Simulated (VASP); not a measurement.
# LaFeAsO with optB86b-vdW + U: from relaxation to properties, part 8 of 11

Aim: relax LaFeAsO with optB86b-vdW + U, compute its properties on that cell and hold them against experiment. The start is a cell from a database of measured crystal structures.

VASP 6.6.1; optB86b-vdW, DFT+U (Fe d 5 eV), spin-polarised from a ferromagnetic start; plane waves and PAW (La, Fe, As, O).

Still holding for the runs below: The magnetic state follows from one typed start and may not be the lowest. The k-mesh is coarse for a metal.

So far, moment of the cell, from the last line of the log (μB): step 2 (relaxing cell and atoms (optB86b-vdW + U)) 7.51; step 4 (single point with fields (optB86b-vdW + U)) 7.51; step 6 (total and projected DOS (optB86b-vdW + U)) 7.67; step 7 (volume scan with optB86b-vdW + U) 7.44.

**8. Volume scan with optB86b-vdW + U (run 2)**

INCAR reads:

```
SYSTEM = LaFeAsO
PREC = Accurate
ENCUT = 520
EDIFF = 1E-06
NELM = 150
ISMEAR = 0
SIGMA = 0.05
LREAL = .FALSE.
ALGO = Normal
GGA = MK
AGGAC = 0
LUSE_VDW = .TRUE.
PARAM1 = 0.1234
PARAM2 = 1
LASPH = .TRUE.
NBANDS = 47
ISPIN = 2
MAGMOM = 0.015 0.015 3.584 3.584 0.013 0.013 0.007 0.007
LDAU = .TRUE.
LDAUTYPE = 2
LDAUL = -1 2 -1 -1
LDAUU = 0 5 0 0
LDAUJ = 0 0 0 0
LDAUPRINT = 1
LMAXMIX = 6
AMIX = 0.2
BMIX = 1E-04
AMIX_MAG = 0.8
BMIX_MAG = 1E-04
LORBIT = 11
LWAVE = .FALSE.
LCHARG = .FALSE.
KPAR = 4
ISIF = 2
```

POSCAR reads:

```
LaFeAsO
1.0
    4.0203614577      0.0000000000      0.0000000000
    0.0000000000      4.0203614577      0.0000000000
    0.0000000000      0.0000000000      9.0966879834
La Fe As O
2 2 2 2
Direct
    0.5000000000      0.0000000000      0.1319873081
    0.0000000000      0.5000000000      0.8680126919
    0.0000000000      0.0000000000      0.5000000000
    0.5000000000      0.5000000000      0.5000000000
    0.5000000000      0.0000000000      0.6750568421
    0.0000000000      0.5000000000      0.3249431579
    0.0000000000      0.0000000000      0.0000000000
    0.5000000000      0.5000000000      0.0000000000
```

KPOINTS reads:

```
Automatic mesh
0
Gamma
6 6 3
0 0 0
```

PAW data sets: La, Fe, As and O (PBE family, release 64).

On the command line:

```console
$ mpirun -np 4 vasp_std
```

The log of the run:

```text
[... set-up lines as in an earlier step ...]
 entering main loop
       N       E                     dE             d eps       ncg     rms          rms(c)
DAV:   1     0.654096353529E+03    0.65410E+03   -0.21737E+04  3832   0.175E+03
DAV:   2     0.132985910698E+03   -0.52111E+03   -0.46609E+03  4144   0.349E+02
DAV:   3    -0.247429295777E+02   -0.15773E+03   -0.14661E+03  5047   0.188E+02
DAV:   4    -0.482239852775E+02   -0.23481E+02   -0.22557E+02  6630   0.738E+01
DAV:   5    -0.499820693317E+02   -0.17581E+01   -0.17291E+01  6406   0.222E+01    0.276E+01
DAV:   6    -0.517432448835E+02   -0.17612E+01   -0.21321E+02  6496   0.894E+01    0.524E+01
DAV:   7    -0.378318845917E+02    0.13911E+02   -0.94751E+01  6359   0.827E+01    0.138E+01
DAV:   8    -0.389191952789E+02   -0.10873E+01   -0.16836E+01  6440   0.205E+01    0.111E+01
DAV:   9    -0.383472439141E+02    0.57195E+00   -0.14524E+01  6784   0.320E+01    0.764E+00
DAV:  10    -0.387211894563E+02   -0.37395E+00   -0.32915E+00  6412   0.948E+00    0.787E+00
DAV:  11    -0.384331930064E+02    0.28800E+00   -0.16454E+00  6561   0.843E+00    0.450E+00
DAV:  12    -0.386759297719E+02   -0.24274E+00   -0.13794E+00  6552   0.630E+00    0.256E+00
DAV:  13    -0.388298133308E+02   -0.15388E+00   -0.35678E-01  6344   0.363E+00    0.201E+00
DAV:  14    -0.389585871786E+02   -0.12877E+00   -0.40838E-01  5704   0.446E+00    0.156E+00
DAV:  15    -0.389582758591E+02    0.31132E-03   -0.14941E-01  6321   0.361E+00    0.101E+00
DAV:  16    -0.390198729220E+02   -0.61597E-01   -0.10650E-01  6048   0.195E+00    0.625E-01
DAV:  17    -0.390188536163E+02    0.10193E-02   -0.43311E-02  6385   0.137E+00    0.235E-01
DAV:  18    -0.390182207185E+02    0.63290E-03   -0.99770E-03  6673   0.629E-01    0.169E-01
DAV:  19    -0.390185575384E+02   -0.33682E-03   -0.42162E-03  6600   0.388E-01    0.806E-02
DAV:  20    -0.390185744882E+02   -0.16950E-04   -0.79604E-04  6160   0.230E-01    0.723E-02
DAV:  21    -0.390186114222E+02   -0.36934E-04   -0.32320E-04  6608   0.118E-01    0.331E-02
DAV:  22    -0.390186159665E+02   -0.45443E-05   -0.11404E-04  6280   0.612E-02    0.110E-02
DAV:  23    -0.390186140909E+02    0.18756E-05   -0.14392E-05  6032   0.265E-02    0.644E-03
DAV:  24    -0.390186128297E+02    0.12612E-05   -0.20917E-06  4160   0.100E-02    0.372E-03
DAV:  25    -0.390186127293E+02    0.10034E-06   -0.23926E-06  3896   0.870E-03
   1 F= -.39018613E+02 E0= -.39017640E+02  d E =-.194448E-02  mag=     7.4447
```

The job ended after 3.4 min (4 MPI ranks of AMD EPYC 9R45, shared host; peak memory 3.1 GiB).

From OUTCAR (step 8):

```text
   ENCUT  =  520.0 eV  38.22 Ry    6.18 a.u.   7.48  7.48 16.91*2*pi/ulx,y,z

   NELECT =      60.0000    total number of electrons

atom =   3  type =  2  l = 2

 onsite density matrix

spin component  1

  0.9535  0.0000  0.0000 -0.0000 -0.0000
  0.0000  0.9574 -0.0000  0.0000  0.0000
  0.0000 -0.0000  0.9625  0.0000 -0.0000
 -0.0000  0.0000  0.0000  0.9574 -0.0000
 -0.0000  0.0000 -0.0000 -0.0000  0.9577

spin component  2

  0.9000 -0.0000  0.0000 -0.0000  0.0000
 -0.0000  0.1399  0.0000 -0.0000  0.0000
  0.0000  0.0000  0.0657  0.0000  0.0000
 -0.0000 -0.0000  0.0000  0.1399  0.0000
  0.0000  0.0000  0.0000  0.0000  0.0631

 occupancies and eigenvectors

  o =  0.0631  v =  0.0000  0.0000  0.0000  0.0000  0.0000  0.0000 -0.0000 -0.0000 -0.0000  1.0000      0.0000  0.0000  0.0000  0.0000  0.0000  0.0000  0.0000  0.0000  0.0000  0.0000
  o =  0.0657  v =  0.0000  0.0000  0.0000  0.0000  0.0000  0.0000  0.0000 -1.0000 -0.0000 -0.0000      0.0000  0.0000  0.0000  0.0000  0.0000  0.0000  0.0000  0.0000  0.0000  0.0000
  o =  0.1399  v =  0.0000  0.0000  0.0000  0.0000  0.0000  0.0000  0.0246 -0.0000  0.9997  0.0000      0.0000  0.0000  0.0000  0.0000  0.0000  0.0000  0.0000  0.0000  0.0000  0.0000
  o =  0.1399  v =  0.0000  0.0000  0.0000  0.0000  0.0000  0.0000  0.9997  0.0000 -0.0246  0.0000      0.0000  0.0000  0.0000  0.0000  0.0000  0.0000  0.0000  0.0000  0.0000  0.0000
  o =  0.9000  v =  0.0000  0.0000  0.0000  0.0000  0.0000  1.0000  0.0000  0.0000  0.0000  0.0000      0.0000  0.0000  0.0000  0.0000  0.0000  0.0000  0.0000  0.0000  0.0000  0.0000
  o =  0.9535  v =  1.0000  0.0000  0.0000  0.0000  0.0000  0.0000  0.0000  0.0000  0.0000  0.0000      0.0000  0.0000  0.0000  0.0000  0.0000  0.0000  0.0000  0.0000  0.0000  0.0000
  o =  0.9574  v =  0.0000  0.9999  0.0000 -0.0140  0.0000  0.0000  0.0000  0.0000  0.0000  0.0000      0.0000  0.0000  0.0000  0.0000  0.0000  0.0000  0.0000  0.0000  0.0000  0.0000
  o =  0.9574  v =  0.0000  0.0140  0.0000  0.9999  0.0000  0.0000  0.0000  0.0000  0.0000  0.0000      0.0000  0.0000  0.0000  0.0000  0.0000  0.0000  0.0000  0.0000  0.0000  0.0000
  o =  0.9577  v =  0.0000  0.0000 -0.0000 -0.0000 -1.0000  0.0000  0.0000  0.0000  0.0000  0.0000      0.0000  0.0000  0.0000  0.0000  0.0000  0.0000  0.0000  0.0000  0.0000  0.0000
  o =  0.9625  v =  0.0000  0.0000 -1.0000  0.0000  0.0000  0.0000  0.0000  0.0000  0.0000  0.0000      0.0000  0.0000  0.0000  0.0000  0.0000  0.0000  0.0000  0.0000  0.0000  0.0000

atom =   4  type =  2  l = 2

 onsite density matrix

spin component  1

  0.9535  0.0000  0.0000 -0.0000  0.0000
  0.0000  0.9574 -0.0000  0.0000  0.0000
  0.0000 -0.0000  0.9625  0.0000 -0.0000
 -0.0000  0.0000  0.0000  0.9574  0.0000
  0.0000  0.0000 -0.0000  0.0000  0.9577

spin component  2

  0.9000 -0.0000 -0.0000 -0.0000 -0.0000
 -0.0000  0.1399  0.0000 -0.0000  0.0000
 -0.0000  0.0000  0.0657  0.0000  0.0000
 -0.0000 -0.0000  0.0000  0.1399 -0.0000
 -0.0000  0.0000  0.0000 -0.0000  0.0631

 occupancies and eigenvectors

  o =  0.0631  v =  0.0000  0.0000  0.0000  0.0000  0.0000  0.0000  0.0000  0.0000 -0.0000 -1.0000      0.0000  0.0000  0.0000  0.0000  0.0000  0.0000  0.0000  0.0000  0.0000  0.0000
  o =  0.0657  v =  0.0000  0.0000  0.0000  0.0000  0.0000  0.0000  0.0000 -1.0000 -0.0000 -0.0000      0.0000  0.0000  0.0000  0.0000  0.0000  0.0000  0.0000  0.0000  0.0000  0.0000
  o =  0.1399  v =  0.0000  0.0000  0.0000  0.0000  0.0000  0.0000  0.0173 -0.0000  0.9999 -0.0000      0.0000  0.0000  0.0000  0.0000  0.0000  0.0000  0.0000  0.0000  0.0000  0.0000
  o =  0.1399  v =  0.0000  0.0000  0.0000  0.0000  0.0000  0.0000 -0.9999 -0.0000  0.0173  0.0000      0.0000  0.0000  0.0000  0.0000  0.0000  0.0000  0.0000  0.0000  0.0000  0.0000
  o =  0.9000  v =  0.0000  0.0000  0.0000  0.0000  0.0000  1.0000  0.0000  0.0000  0.0000  0.0000      0.0000  0.0000  0.0000  0.0000  0.0000  0.0000  0.0000  0.0000  0.0000  0.0000
  o =  0.9535  v =  1.0000  0.0000  0.0000  0.0000  0.0000  0.0000  0.0000  0.0000  0.0000  0.0000      0.0000  0.0000  0.0000  0.0000  0.0000  0.0000  0.0000  0.0000  0.0000  0.0000
  o =  0.9574  v =  0.0000 -0.0723 -0.0000 -0.9974 -0.0000  0.0000  0.0000  0.0000  0.0000  0.0000      0.0000  0.0000  0.0000  0.0000  0.0000  0.0000  0.0000  0.0000  0.0000  0.0000
  o =  0.9574  v =  0.0000 -0.9974  0.0000  0.0723 -0.0000  0.0000  0.0000  0.0000  0.0000  0.0000      0.0000  0.0000  0.0000  0.0000  0.0000  0.0000  0.0000  0.0000  0.0000  0.0000
  o =  0.9577  v =  0.0000 -0.0000  0.0000  0.0000  1.0000  0.0000  0.0000  0.0000  0.0000  0.0000      0.0000  0.0000  0.0000  0.0000  0.0000  0.0000  0.0000  0.0000  0.0000  0.0000
  o =  0.9625  v =  0.0000  0.0000  1.0000 -0.0000 -0.0000  0.0000  0.0000  0.0000  0.0000  0.0000      0.0000  0.0000  0.0000  0.0000  0.0000  0.0000  0.0000  0.0000  0.0000  0.0000

 E-fermi :   6.5397

 spin component 1
 k-point     1 :       0.0000    0.0000    0.0000
  band No.  band energies     occupation
    ...
     28       3.5931      1.00000
     29       3.5931      1.00000
     30       5.1555      1.00000
     31       5.1555      1.00000
     32       6.3925      0.99998
     33       7.0777      0.00000
     34       7.0777      0.00000
     35       8.2952      0.00000
     36       8.6825      0.00000
     37       8.9611      0.00000
    ...

 k-point     2 :       0.1667    0.0000    0.0000
  band No.  band energies     occupation
    ...
     29       3.9197      1.00000
     30       4.0543      1.00000
     31       5.3887      1.00000
     32       5.9833      1.00000
     33       6.2473      1.00000
     34       7.0083      0.00000
     35       8.5954      0.00000
     36       9.1075      0.00000
     37       9.3853      0.00000
     38       9.6243      0.00000
    ...

Total vdW correction in eV:      9.8595121

  Total        4.0869391      4.0869391      3.6044049      0.0000000      0.0000000      0.0000000
  in kB       44.5343637     44.5343637     39.2763076      0.0000000      0.0000000      0.0000000
  external PRESSURE =      42.7816784 kB  Pullay stress =       0.0000000 kB

 POSITION                                       TOTAL-FORCE (eV/Angst)
 -----------------------------------------------------------------------------------
      2.01018      0.00000      1.20065        -0.000000     -0.000000      0.535011
      0.00000      2.01018      7.89604        -0.000000      0.000000     -0.535011
      0.00000      0.00000      4.54834        -0.000000      0.000000      0.000000
      2.01018      2.01018      4.54834         0.000000     -0.000000      0.000000
      2.01018      0.00000      6.14078        -0.000000     -0.000000      0.161926
      0.00000      2.01018      2.95591        -0.000000     -0.000000     -0.161926
      0.00000      0.00000      0.00000        -0.000000     -0.000000      0.000000
      2.01018      2.01018      0.00000        -0.000000      0.000000      0.000000
 -----------------------------------------------------------------------------------
    total drift:                                0.000000      0.000000     -0.000000

  FREE ENERGIE OF THE ION-ELECTRON SYSTEM (eV)
  ---------------------------------------------------
  free  energy   TOTEN  =       -39.0186127293 eV

  energy  without entropy=      -39.0166682506  energy(sigma->0) =      -39.01764049

Total vdW correction in eV:      9.8594915

 magnetization (x)
# of ion       s       p       d       f       tot
--------------------------------------------------
    1        0.001  -0.001   0.005   0.010   0.015
    2        0.001  -0.001   0.005   0.010   0.015
    3        0.034   0.047   3.475   0.000   3.556
    4        0.034   0.047   3.475   0.000   3.556
    5        0.005   0.004   0.003   0.000   0.012
    6        0.005   0.004   0.003   0.000   0.012
    7        0.001   0.008   0.000   0.000   0.008
    8        0.001   0.008   0.000   0.000   0.008
--------------------------------------------------
tot          0.081   0.116   6.967   0.020   7.184

[... 5 parts as in an earlier step ...]

[... 16 further parts left out ...]
```

This step gave:

| Property | Result |
| --- | --- |
| free energy (TOTEN) | -39.02 eV |
| energy at zero smearing | -39.02 eV |
| Fermi energy | 6.540 eV |
| pressure | 4.278 GPa |
| moment of the cell, from the last line of the log | 7.445 μB |

Force by atom:

```csv
atom,x (eV/Å),y (eV/Å),z (eV/Å),size
La1,0.000,0.000,0.535,0.535
La2,0.000,0.000,-0.535,0.535
Fe3,0.000,0.000,0.000,0.000
Fe4,0.000,0.000,0.000,0.000
As5,0.000,0.000,0.162,0.162
As6,0.000,0.000,-0.162,0.162
O7,0.000,0.000,0.000,0.000
O8,0.000,0.000,0.000,0.000
```

The pressure falls from 6.80 to 4.28 GPa.

The run ends at a pressure of 4.28 GPa, with forces up to 0.54 eV/Å.

**9. Volume scan with optB86b-vdW + U (run 3)**

INCAR is that of step 8.

POSCAR: that of step 8 with these lines changed.

```diff
@@ -2,5 +2,5 @@
 1.0
-    4.0203614577      0.0000000000      0.0000000000
-    0.0000000000      4.0203614577      0.0000000000
-    0.0000000000      0.0000000000      9.0966879834
+    4.0480889646      0.0000000000      0.0000000000
+    0.0000000000      4.0480889646      0.0000000000
+    0.0000000000      0.0000000000      9.1594257451
 La Fe As O
```

KPOINTS is that of step 8.

On the command line:

```console
$ mpirun -np 4 vasp_std
```

The log of the run:

```text
[... set-up lines as in an earlier step ...]
 entering main loop
       N       E                     dE             d eps       ncg     rms          rms(c)
DAV:   1     0.650008509324E+03    0.65001E+03   -0.21829E+04  3829   0.176E+03
DAV:   2     0.129293547941E+03   -0.52071E+03   -0.46680E+03  4208   0.347E+02
DAV:   3    -0.271293154793E+02   -0.15642E+03   -0.14598E+03  5013   0.186E+02
DAV:   4    -0.483082387381E+02   -0.21179E+02   -0.20310E+02  6649   0.716E+01
[...]
DAV:  22    -0.390793284461E+02   -0.27010E-04   -0.18701E-04  5936   0.918E-02    0.151E-02
DAV:  23    -0.390793273710E+02    0.10751E-05   -0.33316E-05  6232   0.371E-02    0.738E-03
DAV:  24    -0.390793264553E+02    0.91568E-06   -0.28452E-06  4832   0.104E-02
   1 F= -.39079326E+02 E0= -.39078175E+02  d E =-.230257E-02  mag=     7.4555
```

Elapsed: 3.1 min, on 4 MPI ranks; peak memory 3.1 GiB; 12 min of CPU time.

OUTCAR, selected parts (step 9):

```text
  Total        1.9113140      1.9113140      1.7422165      0.0000000      0.0000000      0.0000000
  in kB       20.4020722     20.4020722     18.5970628      0.0000000      0.0000000      0.0000000
  external PRESSURE =      19.8004024 kB  Pullay stress =       0.0000000 kB

 POSITION                                       TOTAL-FORCE (eV/Angst)
 -----------------------------------------------------------------------------------
      2.02404      0.00000      1.20893        -0.000000      0.000000      0.252903
      0.00000      2.02404      7.95050        -0.000000      0.000000     -0.252903
      0.00000      0.00000      4.57971        -0.000000      0.000000      0.000000
      2.02404      2.02404      4.57971        -0.000000     -0.000000      0.000000
      2.02404      0.00000      6.18313        -0.000000      0.000000      0.072222
      0.00000      2.02404      2.97629        -0.000000      0.000000     -0.072222
      0.00000      0.00000      0.00000        -0.000000      0.000000      0.000000
      2.02404      2.02404      0.00000         0.000000     -0.000000      0.000000
 -----------------------------------------------------------------------------------
    total drift:                                0.000000      0.000000      0.000000

  FREE ENERGIE OF THE ION-ELECTRON SYSTEM (eV)
  ---------------------------------------------------
  free  energy   TOTEN  =       -39.0793264553 eV

  energy  without entropy=      -39.0770238805  energy(sigma->0) =      -39.07817517

 magnetization (x)
# of ion       s       p       d       f       tot
--------------------------------------------------
    1        0.001  -0.001   0.005   0.009   0.014
    2        0.001  -0.001   0.005   0.009   0.014
    3        0.034   0.046   3.487   0.000   3.567
    4        0.034   0.046   3.487   0.000   3.567
    5        0.005   0.002   0.003   0.000   0.010
    6        0.005   0.002   0.003   0.000   0.010
    7        0.001   0.007   0.000   0.000   0.008
    8        0.001   0.007   0.000   0.000   0.008
--------------------------------------------------
tot          0.082   0.108   6.990   0.019   7.199

[... 1 part as in an earlier step ...]

[... 2 further parts left out ...]
[key lines of the parts left out:]
E-fermi :   6.3802
```

The pressure falls from 4.28 to 1.98 GPa.

The run ends at a pressure of 1.98 GPa, with forces up to 0.25 eV/Å.

**10. Volume scan with optB86b-vdW + U (run 4)**

INCAR is that of step 9.

POSCAR: that of step 9 with these lines changed.

```diff
@@ -2,5 +2,5 @@
 1.0
-    4.0480889646      0.0000000000      0.0000000000
-    0.0000000000      4.0480889646      0.0000000000
-    0.0000000000      0.0000000000      9.1594257451
+    4.0754417468      0.0000000000      0.0000000000
+    0.0000000000      4.0754417468      0.0000000000
+    0.0000000000      0.0000000000      9.2213156343
 La Fe As O
```

KPOINTS is that of step 9.

On the command line:

```console
$ mpirun -np 4 vasp_std
```

The log of the run:

```text
[... set-up lines as in an earlier step ...]
 entering main loop
       N       E                     dE             d eps       ncg     rms          rms(c)
DAV:   1     0.654469537152E+03    0.65447E+03   -0.21864E+04  3790   0.173E+03
DAV:   2     0.131169784399E+03   -0.52330E+03   -0.46855E+03  4237   0.346E+02
DAV:   3    -0.259998475892E+02   -0.15717E+03   -0.14651E+03  5038   0.189E+02
DAV:   4    -0.481306317861E+02   -0.22131E+02   -0.21277E+02  6653   0.723E+01
[...]
DAV:  25    -0.390993171964E+02    0.14434E-05   -0.68026E-07  3570   0.761E-03    0.798E-03
DAV:  26    -0.390993148312E+02    0.23652E-05   -0.41025E-06  5080   0.125E-02    0.393E-03
DAV:  27    -0.390993142979E+02    0.53324E-06   -0.72747E-07  3496   0.878E-03
   1 F= -.39099314E+02 E0= -.39097630E+02  d E =-.336928E-02  mag=     7.5085
```

Elapsed: 3.6 min, on 4 MPI ranks; peak memory 3.1 GiB.

OUTCAR, selected parts (step 10):

```text
  Total       -0.0090272     -0.0090272      0.0262664      0.0000000      0.0000000      0.0000000
  in kB       -0.0944329     -0.0944329      0.2747700      0.0000000      0.0000000      0.0000000
  external PRESSURE =       0.0286347 kB  Pullay stress =       0.0000000 kB

 POSITION                                       TOTAL-FORCE (eV/Angst)
 -----------------------------------------------------------------------------------
      2.03772      0.00000      1.21710         0.000000     -0.000000     -0.003868
      0.00000      2.03772      8.00422        -0.000000      0.000000      0.003868
      0.00000      0.00000      4.61066        -0.000000     -0.000000      0.000000
      2.03772      2.03772      4.61066        -0.000000      0.000000      0.000000
      2.03772      0.00000      6.22491         0.000000      0.000000      0.000236
      0.00000      2.03772      2.99640        -0.000000      0.000000     -0.000236
      0.00000      0.00000      0.00000        -0.000000     -0.000000      0.000000
      2.03772      2.03772      0.00000         0.000000      0.000000      0.000000
 -----------------------------------------------------------------------------------
    total drift:                                0.000000      0.000000     -0.000000

  FREE ENERGIE OF THE ION-ELECTRON SYSTEM (eV)
  ---------------------------------------------------
  free  energy   TOTEN  =       -39.0993142979 eV

  energy  without entropy=      -39.0959450193  energy(sigma->0) =      -39.09762966

[... 3 parts as in an earlier step ...]

[... 1 further part left out ...]
[key lines of the parts left out:]
E-fermi :   6.2155
```

Spin moment in the PAW sphere by atom:

```csv
atom,spin moment in the PAW sphere (μB)
La1,0.01
La2,0.01
Fe3,3.58
Fe4,3.58
As5,0.01
As6,0.01
O7,0.01
O8,0.01
```

The pressure falls from 1.98 to 0.00 GPa.

The run ends at a pressure of 0.00 GPa, with forces up to 0.0039 eV/Å.

(Continued in part 9 of 11.)

[Lines on the potential files, build, host, timing and source positions are cut from VASP's logs without a mark.]

[Logs are printed without paths, hosts, clocks, repeated set-up lines and the standing remarks that a program may print on its own settings, such as how far it seeks lower states.]

[Hosts, paths, dates, database ids (printed as entryN), source tags and the programs' standing remarks are cut or masked in the printed files.]

[A measured line is paired with the nearest computed mode of its activity, which favours agreement.]

[In band tables of VASP the shares of atoms and orbitals are scaled to a sum of 1 inside the atoms' spheres.]
